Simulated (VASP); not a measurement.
# SiTe2 (R-3m) in VASP: further runs, part 2 of 2

VASP 6.6.1. The steps go on from the part before.

### Step 4. Single point, r2SCAN+D4

Contents of POSCAR:

```
SiTe2
1.0
    1.8876949122      1.0898611657      6.8791869006
   -1.8876949122      1.0898611657      6.8791869006
    0.0000000000     -2.1797223314      6.8791869006
Si Te
1 2
Direct
    0.0000000000      0.0000000000      0.0000000000
    0.2551965251      0.2551965251      0.2551965251
    0.7448034749      0.7448034749      0.7448034749
```

Contents of INCAR.step1:

```
SYSTEM = SiTe2
PREC = Accurate
ENCUT = 520
ISMEAR = -1
SIGMA = 0.02
LREAL = .FALSE.
LASPH = .TRUE.
NELM = 60
NBANDS = 15
GGA = PE
ALGO = Normal
EDIFF = 1E-4
LWAVE = .TRUE.
LCHARG = .FALSE.
```

Contents of INCAR.step2:

```
SYSTEM = SiTe2
PREC = Accurate
ENCUT = 520
EDIFF = 1E-6
ISMEAR = -1
SIGMA = 0.02
LREAL = .FALSE.
LASPH = .TRUE.
NELM = 60
ALGO = Normal
ISIF = 2
LWAVE = .FALSE.
LCHARG = .TRUE.
METAGGA = R2SCAN
LMIXTAU = .TRUE.
IVDW = 13
VDW_S6 = 1.0
VDW_S8 = 0.6018749
VDW_A1 = 0.51559235
VDW_A2 = 5.77342911
LELF = .TRUE.
LVHAR = .TRUE.
NBANDS = 15
ISTART = 1
```

Contents of KPOINTS:

```
regular mesh
0
G
  6 6 6
  0 0 0
```

Potentials or basis: VASP PAW PBE potentials, release 64 (Si, Te).

On the command line:

```
cat potpaw_PBE.64/Si/POTCAR potpaw_PBE.64/Te/POTCAR > POTCAR
cp INCAR.step1 INCAR
mpirun -np 1 vasp_std > vasp.out
cp INCAR.step2 INCAR
mpirun -np 1 vasp_std > vasp.out
```

OUTCAR:

```text
SYSTEM = SiTe2
   PREC = Accurate
   ENCUT = 520
   EDIFF = 1E-6
   ISMEAR = -1
   LREAL = .FALSE.
   LASPH = .TRUE.
   NELM = 60
   ISIF = 2
   METAGGA = R2SCAN
   IVDW = 13
   ISTART = 1

 ion  position               nearest neighbor table
   1  0.000  0.000  0.000-   3 2.71   2 2.71   3 2.71   3 2.71   2 2.71   2 2.71
   2  0.255  0.255  0.255-   1 2.71   1 2.71   1 2.71
   3  0.745  0.745  0.745-   1 2.71   1 2.71   1 2.71

  LATTYP: Found a trigonal (rhomboedric) cell.
 ALAT       =     7.2162595474
 COS(alpha) =     0.8631422751

  Lattice vectors:

 A1 = (   1.8876949122,   1.0898611657,   6.8791869006)
 A2 = (  -1.8876949122,   1.0898611657,   6.8791869006)
 A3 = (   0.0000000000,  -2.1797223314,   6.8791869006)

Analysis of symmetry for initial positions (statically):
=====================================================================
 Subroutine PRICEL returns:
 Original cell was already a primitive cell.

 Routine SETGRP: Setting up the symmetry group for a
 trigonal (rhombohedral) supercell.

 Subroutine GETGRP returns: Found 12 space group operations
 (whereof 12 operations were pure point group operations)
 out of a pool of 12 trial point group operations.

The static configuration has the point symmetry D_3d.

Analysis of symmetry for dynamics (positions and initial velocities):
=====================================================================
 Subroutine PRICEL returns:
 Original cell was already a primitive cell.

 Routine SETGRP: Setting up the symmetry group for a
 trigonal (rhombohedral) supercell.

 Subroutine GETGRP returns: Found 12 space group operations
 (whereof 12 operations were pure point group operations)
 out of a pool of 12 trial point group operations.

The dynamic configuration has the point symmetry D_3d.

 Subroutine INISYM returns: Found 12 space group operations
 (whereof 12 operations are pure point group operations),
[... 126 lines left out ...]
   IVDW    =    13    specifies the selected vdW correction
   LEPSILON=     F    determine dielectric tensor
   LRPA    =     F    only Hartree local field effects (RPA)
 non-spin polarized calculation
  energy-cutoff  :      520.00
  volume of cell :       84.92
 maximum number of plane-waves:      2303
 NGX is ok and might be reduce to    54
   NGX = 27   NGY = 27   NGZ = 27

 number of electron      16.0000000 magnetization

 Free energy of the ion-electron system (eV)
  ---------------------------------------------------
  ext. energy  EPLUGINS =         0.00000000
  ---------------------------------------------------
  free energy    TOTEN  =       -59.43087801 eV

  energy without entropy =      -59.42775783  energy(sigma->0) =      -59.42931792

 E-fermi :   5.9355     XC(G=0):  -9.6570

 val. band max:        5.9255806688   @ k =  -0.3333   0.3333   0.3333
 cond. band min:       5.9847650514   @ k =   0.1667   0.1667   0.0000
 fundamental gap:      0.0591843826
 Fermi energy:         5.9354676722

 k-point     1 :       0.0000    0.0000    0.0000
  band No.  band energies     occupation
      1      -8.2621      2.00000
      2      -6.0994      2.00000
      3      -0.9353      2.00000
      4       4.8912      2.00000
      5       5.2067      2.00000
      6       5.2067      2.00000
      7       5.7681      1.99954
      8       5.7681      1.99954
      9       7.2557      0.00000
     10       9.3358      0.00000
     11       9.3358      0.00000
     12       9.5006      0.00000
     13      11.3561      0.00000
     14      12.8031      0.00000
[... 401 lines left out ...]
      2      -5.1668      2.00000
      3      -2.1468      2.00000
      4       0.4879      2.00000
      5       1.8592      2.00000
      6       2.6658      2.00000
      7       4.3521      2.00000
      8       4.6243      2.00000
      9       6.3697      0.00000
     10       8.9633      0.00000
     11      10.2690      0.00000
     12      11.0737      0.00000
     13      11.5642      0.00000
     14      13.7292      0.00000
     15      14.7789      0.00000

 [... further k-points ...]

------------------------ aborting loop because EDIFF is reached ----------------------------------------

  DFT-D4 for vdW energy calculation

  Edisp (eV):   -0.44948

  FORCE on cell =-STRESS in cart. coord.  units (eV):
  Direction    XX          YY          ZZ          XY          YZ          ZX
  --------------------------------------------------------------------------------------
  -------------------------------------------------------------------------------------
  Total       0.08605     0.08605    -0.10781     0.00000    -0.00000     0.00000
  in kB       1.62352     1.62352    -2.03404     0.00000    -0.00000     0.00000
  external pressure =        0.40 kB  Pullay stress =        0.00 kB

 VOLUME and BASIS-vectors are now :
 -----------------------------------------------------------------------------
  energy-cutoff  :      520.00
  volume of cell :       84.92
      direct lattice vectors                 reciprocal lattice vectors
     1.887694912  1.089861166  6.879186901     0.264873310  0.152924677  0.048455339
    -1.887694912  1.089861166  6.879186901    -0.264873310  0.152924677  0.048455339
     0.000000000 -2.179722331  6.879186901     0.000000000 -0.305849354  0.048455339

 POSITION                                       TOTAL-FORCE (eV/Angst)
 -----------------------------------------------------------------------------------
      0.00000      0.00000      0.00000         0.000000      0.000000      0.000000
      0.00000      0.00000      5.26663         0.000000      0.000000      0.035211
      0.00000      0.00000     15.37093         0.000000     -0.000000     -0.035211
 -----------------------------------------------------------------------------------
    total drift:                               -0.000000      0.000000     -0.000000

  FREE ENERGIE OF THE ION-ELECTRON SYSTEM (eV)
  ---------------------------------------------------
  free  energy   TOTEN  =       -59.8803544192 eV

  energy  without entropy=      -59.8772342426  energy(sigma->0) =      -59.87879433
```

Wall time 16 min (1 thread of Intel Xeon 8259CL, shared host); peak memory 0.44 GiB.

Results:

* Free energy: -59.8804 eV
* Pressure: 0.0 GPa
* Largest force: 0.035 eV/Å
* Band gap on the k mesh: zero (bands 8 and 9 overlap by 0.75 eV)
* Dispersion energy per atom: -0.150 eV

Forces on the atoms (eV/Å):
```
Si   0.000  0.000  0.000
Te   0.000  0.000  0.035
Te   0.000  0.000 -0.035
```

Caveat: the PAW data sets were made with another functional, which shifts forces and pressure a little; spin-orbit coupling is left out, which moves the levels of the heavy elements.

### Step 5. The runs side by side

```tsv
level	gap on the mesh (eV)	pressure (GPa)	largest force (eV/Å)
PBEsol	none	-0.8	0.06
r2SCAN	none	0.8	0.04
r2SCAN+D4	none	0.0	0.04
```

Alike in all rows: task single point; potentials or basis VASP PAW PBE potentials, release 64 (Si, Te); no spin polarisation; cell as given; k mesh 6 × 6 × 6; cutoff (eV) 520; smearing fermi-dirac 0.02 eV.

The pressure there spans -0.8 GPa (PBEsol) to 0.8 GPa (r2SCAN); a positive pressure means that this level wants a larger cell, a negative one a smaller.

Caveats: the PAW data sets were made with another functional, which shifts forces and pressure a little; spin-orbit coupling is left out, which moves the levels of the heavy elements.

Total energies depend on the potentials used, so only differences within one code and one set of settings carry meaning.

The gap in the log of VASP goes by the Fermi energy; the results here count the filled bands.